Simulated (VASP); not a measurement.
Given:

```xyz
12
Lattice="2.5679 0.0000 0.0000 0.0000 3.6315 0.0000 0.0000 0.0000 30.4965" Properties=species:S:1:pos:R:3 pbc="T T T"
Cu     0.0000     0.0000     8.1866
Cu     1.2839     1.8158     9.4706
Cu     0.0000     0.0000    10.7545
Cu     1.2839     1.8158    12.0384
Cu     0.0000     0.0000    13.3224
Cu     1.2839     1.8158    14.6063
Cu     0.0000     0.0000    15.8902
Cu     1.2839     1.8158    17.1741
Cu     0.0000     0.0000    18.4581
Cu     1.2839     1.8158    19.7420
Cu     0.0000     0.0000    21.0259
Cu     1.2839     1.8158    22.3099
```

The numbers are results of PBE GGA, VASP's PBE PAW potentials (set 64) (plane waves; VASP), not measurements. Numerical set-up: PREC = Normal, EDIFF = 1E-5, 400 eV cut-off, 11×8×1 Γ-centred mesh, first-order Methfessel-Paxton smearing of 0.10 eV, potentials Cu.

### Question
The ions are relaxed. Which structure does the run end with?

### Answer

```xyz
12
Lattice="2.5679 0.0000 0.0000 0.0000 3.6315 0.0000 0.0000 0.0000 30.4965" Properties=species:S:1:pos:R:3 pbc="T T T"
Cu     0.0000     0.0000     8.2488
Cu     1.2839     1.8158     9.4115
Cu     0.0000     0.0000    10.7492
Cu     1.2839     1.8158    12.0231
Cu     0.0000     0.0000    13.3238
Cu     1.2839     1.8158    14.5979
Cu     0.0000     0.0000    15.8986
Cu     1.2839     1.8158    17.1727
Cu     0.0000     0.0000    18.4734
Cu     1.2839     1.8158    19.7473
Cu     0.0000     0.0000    21.0850
Cu     1.2839     1.8158    22.2477
```

### Question
How much energy does the relaxation gain?

### Answer
The energy (σ→0) changes by -4.0 meV/atom, in 6 ionic steps.

The cell is a thin slab with vacuum, built from Cu (fcc): (110) face.
